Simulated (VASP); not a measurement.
Calculation: optB88-vdW, VASP's PBE PAW potentials (set 64) (plane waves; VASP).

VASP input:

**KPOINTS**
```
Automatic mesh
0
Gamma
7 7 7
0 0 0
```

### INCAR
```
SYSTEM = Li2Se
PREC = Accurate; ENCUT = 520; LREAL = .FALSE.
LASPH = .TRUE.
EDIFF = 1E-7; NELM = 100; ALGO = Normal
LMAXMIX = 4
ISMEAR = 0; SIGMA = 0.05
GGA = BO; LUSE_VDW = .TRUE.; AGGAC = 0.0
PARAM1 = 0.1833333333; PARAM2 = 0.22
ISIF = 2
LWAVE = .FALSE.; LCHARG = .FALSE.
```

**POSCAR**
```
Li2Se
1
    0.0000000000     2.9611113800     2.9611113800
    2.9611113800     0.0000000000     2.9611113800
    2.9611113800     2.9611113800     0.0000000000
Li Se
2 1
Direct
  0.2500000000   0.2500000000   0.2500000000
  0.7500000000   0.7500000000   0.7500000000
  1.0000000000   0.0000000000   0.0000000000
```

POTCAR, in this order: Li_sv Se (PBE.64 set). Program: vasp_std.

The run wrote:

### OSZICAR
```
       N       E                     dE             d eps       ncg     rms          rms(c)
DAV:   1     0.415660095119E+02    0.41566E+02   -0.56608E+03   400   0.118E+03
DAV:   2    -0.166727629896E+01   -0.43233E+02   -0.40854E+02   492   0.196E+02
DAV:   3    -0.797398032781E+01   -0.63067E+01   -0.62889E+01   734   0.547E+01
DAV:   4    -0.813450659413E+01   -0.16053E+00   -0.16042E+00   544   0.124E+01
DAV:   5    -0.813929938780E+01   -0.47928E-02   -0.47915E-02   632   0.154E+00    0.269E+00
DAV:   6    -0.790478059125E+01    0.23452E+00   -0.44234E-01   426   0.292E+00    0.162E+00
DAV:   7    -0.788578152952E+01    0.18999E-01   -0.19722E-01   540   0.212E+00    0.770E-01
DAV:   8    -0.789216815832E+01   -0.63866E-02   -0.22023E-02   474   0.113E+00    0.219E-01
DAV:   9    -0.789198129684E+01    0.18686E-03   -0.16408E-03   560   0.240E-01    0.111E-01
DAV:  10    -0.789216512837E+01   -0.18383E-03   -0.31507E-04   432   0.141E-01    0.400E-02
DAV:  11    -0.789216926682E+01   -0.41385E-05   -0.16872E-05   596   0.383E-02    0.157E-02
DAV:  12    -0.789217263187E+01   -0.33650E-05   -0.10240E-05   460   0.213E-02    0.898E-03
DAV:  13    -0.789217183062E+01    0.80125E-06   -0.16731E-06   498   0.954E-03    0.172E-03
DAV:  14    -0.789217173716E+01    0.93460E-07   -0.44513E-08   296   0.210E-03
   1 F= -.78921717E+01 E0= -.78921717E+01  d E =-.106975E-12
```

### OUTCAR
```
------------------------ aborting loop because EDIFF is reached ----------------------------------------
  FORCE on cell =-STRESS in cart. coord.  units (eV):
  Direction    XX          YY          ZZ          XY          YZ          ZX
  --------------------------------------------------------------------------------------
  Total        0.4193974      0.4193974      0.4193974      0.0000000      0.0000000      0.0000000
  in kB       12.9402337     12.9402337     12.9402337      0.0000000      0.0000000      0.0000000
  external PRESSURE =      12.9402337 kB  Pullay stress =       0.0000000 kB
  volume of cell :       51.93
      direct lattice vectors                 reciprocal lattice vectors
     0.000000000  2.961111380  2.961111380    -0.168855519  0.168855519  0.168855519
     2.961111380  0.000000000  2.961111380     0.168855519 -0.168855519  0.168855519
     2.961111380  2.961111380  0.000000000     0.168855519  0.168855519 -0.168855519
 POSITION                                       TOTAL-FORCE (eV/Angst)
 -----------------------------------------------------------------------------------
      1.48056      1.48056      1.48056         0.000000      0.000000      0.000000
      4.44167      4.44167      4.44167        -0.000000     -0.000000     -0.000000
      0.00000      0.00000      0.00000        -0.000000     -0.000000     -0.000000
 -----------------------------------------------------------------------------------
    total drift:                                0.000000     -0.000000      0.000000
  FREE ENERGIE OF THE ION-ELECTRON SYSTEM (eV)
  ---------------------------------------------------
  free  energy   TOTEN  =        -7.8921717372 eV

  energy  without entropy=       -7.8921717372  energy(sigma->0) =       -7.89217174
```
(Selected blocks of OUTCAR.)

The compound is Li2Se in the antifluorite structure. This cell is one point of a volume scan, at 0.97 of the reference volume.
